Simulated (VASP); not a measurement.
A snapshot from molecular dynamics of Al, step 11; the first frame, the perfect lattice, has an electronic free energy F (no ionic kinetic energy) of -3.170 eV/atom. The Γ point alone samples so small a cell crudely.

Data:

```
Al
1.0
    0.00000     6.07500     6.07500
    6.07500     0.00000     6.07500
    6.07500     6.07500     0.00000
Al
27
Direct
  0.00937   0.98939   0.99528
  0.00551   0.99560   0.32936
  0.00343   0.98515   0.67142
  0.00361   0.31167   0.99782
  0.98205   0.34288   0.34082
  0.97003   0.34565   0.68538
  0.00434   0.65941   0.99816
  0.00908   0.66717   0.33188
  0.98456   0.66482   0.67329
  0.30753   0.01410   0.01397
  0.32333   0.01577   0.33183
  0.31925   0.01650   0.66039
  0.33396   0.33247   0.98957
  0.33392   0.34094   0.33156
  0.34462   0.33273   0.66467
  0.32546   0.65356   0.01849
  0.34509   0.66492   0.32127
  0.34015   0.66157   0.67107
  0.66293   0.01440   0.99627
  0.69228   0.98978   0.32184
  0.66038   0.00929   0.65947
  0.67666   0.33639   0.99313
  0.68396   0.33196   0.32025
  0.68500   0.31951   0.68022
  0.67203   0.68283   0.99313
  0.65122   0.66621   0.34493
  0.67025   0.65535   0.66453
```

Method: PBE GGA, VASP's PBE PAW potentials (set 64) (plane waves; VASP). Numerical set-up: PREC = Normal, LREAL = Auto, ISYM = 0, EDIFF = 1E-5, 300 eV cut-off, 1×1×1 Γ-centred mesh, Fermi-Dirac smearing of 0.043 eV, potentials Al.

### Question
Give F per atom of this frame and the forces (eV/Å).

### Answer
-3.149 eV/atom.
```tsv
atom	Fx	Fy	Fz
Al1	0.37	-0.15	-0.03
Al2	0.11	0.06	-0.06
Al3	0.18	-0.23	0.26
Al4	0.58	-0.23	0.27
Al5	-0.16	0.21	0.22
Al6	-0.63	0.28	0.47
Al7	0.12	0.04	-0.11
Al8	0.10	-0.11	-0.34
Al9	-0.25	0.12	0.15
Al10	-0.92	0.36	0.17
Al11	-0.01	-0.05	-0.05
Al12	-0.05	0.42	0.10
Al13	0.28	0.22	-0.09
Al14	-0.12	0.10	-0.23
Al15	0.05	-0.29	-0.05
Al16	-0.25	-0.14	0.80
Al17	0.35	0.04	-0.21
Al18	-0.09	-0.15	-0.19
Al19	-0.07	0.25	-0.06
Al20	0.15	-0.24	-0.11
Al21	-0.07	0.19	-0.22
Al22	0.15	0.09	-0.29
Al23	0.08	-0.08	-0.25
Al24	-0.06	-0.54	-0.22
Al25	-0.13	-0.33	-0.45
Al26	-0.33	0.23	0.46
Al27	0.58	-0.06	0.08
```

The cell is a supercell, built from Al (fcc). Its lattice is the typed one, not relaxed at this level.
